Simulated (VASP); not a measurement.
# SnSeS: G0W0 gap of a sheet against vacuum

Wanted: the quasiparticle gap of a sheet of SnSeS, and how far the repeats disturb it.

Method: PBE; plane waves and PAW (Sn_d, S, Se), in the first sound run; inputs show where later runs differ, in VASP 6.6.1.

### Step 1. Starting point

The cell holds 3 atoms: 1 Sn, 1 S and 1 Se. Cell: a = 3.739 Å, b = 3.739 Å, c = 11.000 Å, α = 90.0°, β = 90.0°, γ = 120.0°. Vacuum lies along c.

### Step 2. Relaxation

The atoms are relaxed first inside the given cell, which is kept (ISIF = 2), since band edges depend on the positions.

File INCAR:

```
SYSTEM = SnSeS
PREC = Accurate
ENCUT = 400
EDIFF = 1E-06
NELM = 100
ISMEAR = 0
SIGMA = 0.05
LREAL = .FALSE.
ALGO = Normal
GGA = PE
NBANDS = 19
LWAVE = .FALSE.
LCHARG = .FALSE.
KPAR = 4
IBRION = 2
NSW = 60
ISIF = 2
EDIFFG = -0.01
```

File POSCAR:

```
SnSeS
1.0
    3.7385596700      0.0000000000      0.0000000000
   -1.8692798350      3.2376876478      0.0000000000
    0.0000000000      0.0000000000     11.0000000000
Sn S Se
1 1 1
Direct
    0.0000000000      0.0000000000      0.5000000000
    0.3333333333      0.6666666667      0.6381017240
    0.6666666667      0.3333333333      0.3618982760
```

File KPOINTS:

```
Automatic mesh
0
Gamma
6 6 1
0 0 0
```

Potentials, in the order of the species: Sn_d, S and Se (PBE family, release 64).

Run with:

```
> mpirun -np 8 vasp_std
```

Log:

```text
[banner, memory and clock lines left out]
running    8 mpi-ranks, on    1 nodes
 distrk:  each k-point on    2 cores,    4 groups
 distr:  one band on    1 cores,    2 groups

 POSCAR found type information on POSCAR SnS Se
 POSCAR found :  3 types and       3 ions
|                                                                             |
|           W    W    AA    RRRRR   N    N  II  N    N   GGGG   !!!           |
|           W    W   A  A   R    R  NN   N  II  NN   N  G    G  !!!           |
|           W    W  A    A  R    R  N N  N  II  N N  N  G       !!!           |
|           W WW W  AAAAAA  RRRRR   N  N N  II  N  N N  G  GGG   !            |
|           WW  WW  A    A  R   R   N   NN  II  N   NN  G    G                |
|           W    W  A    A  R    R  N    N  II  N    N   GGGG   !!!           |
|                                                                             |
|     For optimal performance we recommend to set                             |
|       NCORE = 2 up to number-of-cores-per-socket                            |
|     NCORE specifies how many cores store one orbital (NPAR=cpu/NCORE).      |
|     This setting can greatly improve the performance of VASP for DFT.       |
|     The default, NCORE=1 might be grossly inefficient on modern             |
|     multi-core architectures or massively parallel machines. Do your        |
|     Unfortunately you need to use the default for GW and RPA                |
|     calculations (for HF NCORE is supported but not extensively tested      |
|     yet).                                                                   |
|                                                                             |

 LDA part: xc-table for (Slater+PW92), standard interpolation
|                                                                             |
|           W    W    AA    RRRRR   N    N  II  N    N   GGGG   !!!           |
|           W    W   A  A   R    R  NN   N  II  NN   N  G    G  !!!           |
|           W    W  A    A  R    R  N N  N  II  N N  N  G       !!!           |
|           W WW W  AAAAAA  RRRRR   N  N N  II  N  N N  G  GGG   !            |
|           WW  WW  A    A  R   R   N   NN  II  N   NN  G    G                |
|           W    W  A    A  R    R  N    N  II  N    N   GGGG   !!!           |
|                                                                             |
|     The number of bands has been changed from the values supplied in        |
|     The orbitals not found in the WAVECAR file will be initialized with     |
|     random numbers, which is usually adequate. For correlated               |
|     calculations, however, you should redo the groundstate calculation.     |
|     I found NBANDS = 19. Now, NBANDS = 20.                                  |
|                                                                             |

 POSCAR, INCAR and KPOINTS ok, starting setup
 FFT: planning ... GRIDC
 FFT: planning ... GRID_SOFT
 FFT: planning ... GRID
 WAVECAR not read
 entering main loop
       N       E                     dE             d eps       ncg     rms          rms(c)
DAV:   1     0.181086042769E+03    0.18109E+03   -0.10712E+04   288   0.104E+03
DAV:   2     0.767783682042E+01   -0.17341E+03   -0.16819E+03   336   0.267E+02
DAV:   3    -0.121370841080E+02   -0.19815E+02   -0.19706E+02   320   0.101E+02
DAV:   4    -0.128296229428E+02   -0.69254E+00   -0.69145E+00   356   0.220E+01
DAV:   5    -0.128491718758E+02   -0.19549E-01   -0.19548E-01   364   0.352E+00    0.672E+00
DAV:   6    -0.124298328486E+02    0.41934E+00   -0.10229E+00   440   0.946E+00    0.471E+00
DAV:   7    -0.124105514421E+02    0.19281E-01   -0.30406E-01   332   0.331E+00    0.139E+00
DAV:   8    -0.124075362429E+02    0.30152E-02   -0.26957E-02   380   0.151E+00    0.429E-01
DAV:   9    -0.124073985393E+02    0.13770E-03   -0.40779E-03   376   0.394E-01    0.155E-01
DAV:  10    -0.124074444696E+02   -0.45930E-04   -0.50596E-04   336   0.127E-01    0.782E-02
DAV:  11    -0.124074602367E+02   -0.15767E-04   -0.13375E-04   324   0.634E-02    0.263E-02
DAV:  12    -0.124074623710E+02   -0.21343E-05   -0.20283E-05   364   0.230E-02    0.159E-02
DAV:  13    -0.124074890104E+02   -0.26639E-04   -0.41142E-05   288   0.312E-02    0.162E-02
DAV:  14    -0.124075062475E+02   -0.17237E-04   -0.52316E-06   308   0.127E-02    0.521E-03
DAV:  15    -0.124075164586E+02   -0.10211E-04   -0.29645E-06   260   0.120E-02    0.377E-03
DAV:  16    -0.124075179707E+02   -0.15121E-05   -0.49106E-07   300   0.357E-03    0.122E-03
DAV:  17    -0.124075194399E+02   -0.14692E-05   -0.36956E-07   244   0.323E-03    0.198E-03
DAV:  18    -0.124075196458E+02   -0.20590E-06   -0.65286E-08   256   0.134E-03
   1 F= -.12407520E+02 E0= -.12407520E+02  d E =-.124075E+02
 curvature:   0.00 expect dE= 0.000E+00 dE for cont linesearch  0.000E+00
 trial: gam= 0.00000 g(F)=  0.157E+00 g(S)=  0.000E+00 ort = 0.000E+00 (trialstep = 0.100E+01)
 search vector abs. value=  0.157E+00
 bond charge predicted
       N       E                     dE             d eps       ncg     rms          rms(c)
DAV:   1    -0.123900568674E+02    0.17463E-01   -0.25776E+01   336   0.308E+01    0.134E+00
DAV:   2    -0.124686497275E+02   -0.78593E-01   -0.10908E+00   404   0.700E+00    0.561E-01
DAV:   3    -0.124691285600E+02   -0.47883E-03   -0.36444E-02   388   0.129E+00    0.326E-01
DAV:   4    -0.124676736925E+02    0.14549E-02   -0.25588E-03   412   0.340E-01    0.175E-01
DAV:   5    -0.124668581161E+02    0.81558E-03   -0.21286E-03   340   0.284E-01    0.108E-01
DAV:   6    -0.124668542449E+02    0.38712E-05   -0.41759E-04   372   0.120E-01    0.930E-02
DAV:   7    -0.124668961727E+02   -0.41928E-04   -0.14735E-04   292   0.688E-02    0.146E-02
DAV:   8    -0.124669066429E+02   -0.10470E-04   -0.16232E-05   344   0.246E-02    0.222E-02
DAV:   9    -0.124669151822E+02   -0.85393E-05   -0.25333E-06   324   0.942E-03    0.233E-02
DAV:  10    -0.124669300703E+02   -0.14888E-04   -0.12711E-05   280   0.144E-02    0.152E-02
DAV:  11    -0.124669307819E+02   -0.71159E-06   -0.61699E-07   308   0.477E-03
   2 F= -.12466931E+02 E0= -.12466931E+02  d E =-.594111E-01
[...]
3 F= -.12470466E+02 E0= -.12470466E+02  d E =-.629466E-01
[...]
4 F= -.12473054E+02 E0= -.12473054E+02  d E =-.258736E-02
[...]
5 F= -.12473908E+02 E0= -.12473908E+02  d E =-.344139E-02
[...]
6 F= -.12473915E+02 E0= -.12473915E+02  d E =-.344899E-02
[...]
7 F= -.12473914E+02 E0= -.12473914E+02  d E =-.344794E-02
 curvature:  -0.95 expect dE=-0.140E-04 dE for cont linesearch -0.130E-05
 ZBRENT: accuracy reached
 trial: gam= 0.03234 g(F)=  0.148E-04 g(S)=  0.000E+00 ort =-0.711E-04 (trialstep = 0.116E+01)
 search vector abs. value=  0.141E-04
 bond charge predicted
       N       E                     dE             d eps       ncg     rms          rms(c)
DAV:   1    -0.124739106296E+02    0.35648E-05   -0.29272E-03   324   0.300E-01    0.134E-02
DAV:   2    -0.124739168220E+02   -0.61923E-05   -0.10008E-04   404   0.703E-02    0.516E-03
DAV:   3    -0.124739168063E+02    0.15702E-07   -0.43114E-06   352   0.133E-02
   8 F= -.12473917E+02 E0= -.12473917E+02  d E =-.265334E-05
 trial-energy change:   -0.000003  1 .order   -0.000003   -0.000015    0.000008
 step:   0.7471(harm=  0.7471)  dis= 0.00047  next Energy=   -12.473919 (dE=-0.467E-05)
 reached required accuracy - stopping structural energy minimisation
```

Run time: 10 s. Hardware: 8 MPI ranks of AMD EPYC 9R45, shared host; peak memory 1.4 GiB; 75 s of CPU time.

Lines that name or quote the potential files are left out of all logs, and their timing lines are given in words.

From OUTCAR (step 2):

```text
ion  position               nearest neighbor table
   1  0.000  0.000  0.500-   2 2.64   3 2.64   3 2.64   2 2.64   3 2.64   2 2.64
   2  0.333  0.667  0.638-   1 2.64   1 2.64   1 2.64
   3  0.667  0.333  0.362-   1 2.64   1 2.64   1 2.64

  LATTYP: Found a hexagonal cell.
 ALAT       =     3.7385596700
 C/A-ratio  =     2.9423095981

 Subroutine GETGRP returns: Found  6 space group operations
 (whereof  6 operations were pure point group operations)

The static configuration has the point symmetry C_3v.

 Found      7 irreducible k-points:

   k-points           NKPTS =      7   k-points in BZ     NKDIM =      7   number of bands    NBANDS=     20

   dimension x,y,z NGX =    24 NGY =   24 NGZ =   72
   dimension x,y,z NGXF=    48 NGYF=   48 NGZF=  144

   ENCUT  =  400.0 eV  29.40 Ry    5.42 a.u.   6.10  6.10 17.94*2*pi/ulx,y,z

   NELECT =      26.0000    total number of electrons

 k-points in reciprocal lattice and weights: Automatic mesh
   0.00000000  0.00000000  0.00000000       0.028
   0.16666667  0.00000000  0.00000000       0.167
   0.33333333  0.00000000  0.00000000       0.167
   0.50000000  0.00000000  0.00000000       0.083
   0.16666667  0.16666667  0.00000000       0.167
   0.33333333  0.16666667  0.00000000       0.333
   0.33333333  0.33333333  0.00000000       0.056

 average (electrostatic) potential at core
       1-107.1216       2 -91.1250       3 -57.6588

 E-fermi :  -0.0128

 k-point     1 :       0.0000    0.0000    0.0000
  band No.  band energies     occupation
    ...
      9      -1.6061      2.00000
     10      -1.2497      2.00000
     11      -1.2497      2.00000
     12      -0.2948      2.00000
     13      -0.2948      2.00000
     14       1.4001      0.00000
     15       3.0216      0.00000
     16       4.5197      0.00000
     17       4.5197      0.00000
     18       5.1281      0.00000
    ...

 k-point     2 :       0.1667    0.0000    0.0000
  band No.  band energies     occupation
    ...
      9      -2.7046      2.00000
     10      -1.7443      2.00000
     11      -1.6450      2.00000
     12      -1.4160      2.00000
     13      -0.3902      2.00000
     14       2.0008      0.00000
     15       3.7186      0.00000
     16       4.7260      0.00000
     17       5.0641      0.00000
     18       5.8087      0.00000
    ...

 k-point     3 :       0.3333    0.0000    0.0000
  band No.  band energies     occupation
    ...
      9      -4.2769      2.00000
     10      -2.7045      2.00000
     11      -2.4661      2.00000
     12      -1.2185      2.00000
     13      -0.6468      2.00000
     14       1.1103      0.00000
     15       3.9796      0.00000
     16       5.2521      0.00000
     17       5.5879      0.00000
     18       6.0776      0.00000
    ...

  Total        0.8124337      0.8124337     -0.0305501      0.0000000      0.0000000      0.0000000
  in kB        9.7761206      9.7761206     -0.3676138      0.0000000      0.0000000      0.0000000
  external PRESSURE =       6.3948758 kB  Pullay stress =       0.0000000 kB

  energy-cutoff  :      400.00
  volume of cell :      133.15
      direct lattice vectors                 reciprocal lattice vectors
     3.738559670  0.000000000  0.000000000     0.267482691  0.154431203  0.000000000
    -1.869279835  3.237687648  0.000000000     0.000000000  0.308862407  0.000000000
     0.000000000  0.000000000 11.000000000     0.000000000  0.000000000  0.090909091

 POSITION                                       TOTAL-FORCE (eV/Angst)
 -----------------------------------------------------------------------------------
      0.00000      0.00000      5.55246        -0.000000     -0.000000     -0.005412
     -0.00000      2.15846      7.02609         0.000000     -0.000000     -0.001798
      1.86928      1.07923      3.92145        -0.000000      0.000000      0.007210
 -----------------------------------------------------------------------------------
    total drift:                               -0.000000     -0.000000      0.001089

  FREE ENERGIE OF THE ION-ELECTRON SYSTEM (eV)
  ---------------------------------------------------
  free  energy   TOTEN  =       -12.4739168063 eV

  energy  without entropy=      -12.4739168063  energy(sigma->0) =      -12.47391681

 reached required accuracy - stopping structural energy minimisation

[... 3 further parts left out ...]
```

The run keeps the 6 symmetry operations of its start, so it cannot find a distortion of lower symmetry.

Step by step:

```tsv
step	energy less that of the first step (eV)	largest force (eV/Å)
1	0.0000	1.4102
2	-0.0594	0.4101
3	-0.0629	0.2174
4	-0.0655	0.1065
5	-0.0664	0.0158
6	-0.0664	0.0104
7	-0.0664	0.0141
8	-0.0664	0.0072
```

The atoms that moved most (Å):

```tsv
atom	dx	dy	dz	length
Se3	0.000	0.000	-0.059	0.059
Sn1	0.000	0.000	0.052	0.052
S2	0.000	0.000	0.007	0.007
```

Final coordinates:

```xyz
3
Lattice="3.7386 0.0000 0.0000 -1.8693 3.2377 0.0000 0.0000 0.0000 11.0000" Properties=species:S:1:pos:R:3
Sn    0.0000    0.0000    5.5525
S     0.0000    2.1585    7.0261
Se    1.8693    1.0792    3.9215
```

This step gave:

```yaml
free_energy_toten: -12.47 eV
fermi_energy: -0.0128 eV
```

At PBE, with these data sets, the largest force is down to 0.0072 eV/Å. The lattice constant was typed and isn't relaxed: the sheet is compressed, by 1.1 N/m.

(Part 1 of 5 ends here.)

[Lines on the potential files, build, host, timing and source positions are cut from VASP's logs without a mark.]

[Logs are printed without paths, hosts, clocks, repeated set-up lines and the standing remarks that a program may print on its own settings, such as how far it seeks lower states.]

[Hosts, paths, dates, database ids (printed as entryN), source tags and the programs' standing remarks are cut or masked in the printed files.]

[Pressures printed for these runs are not shown converged in the cutoff: they can be off by several GPa and have the wrong sign.]

[In band tables of VASP the shares of atoms and orbitals are scaled to a sum of 1 inside the atoms' spheres.]
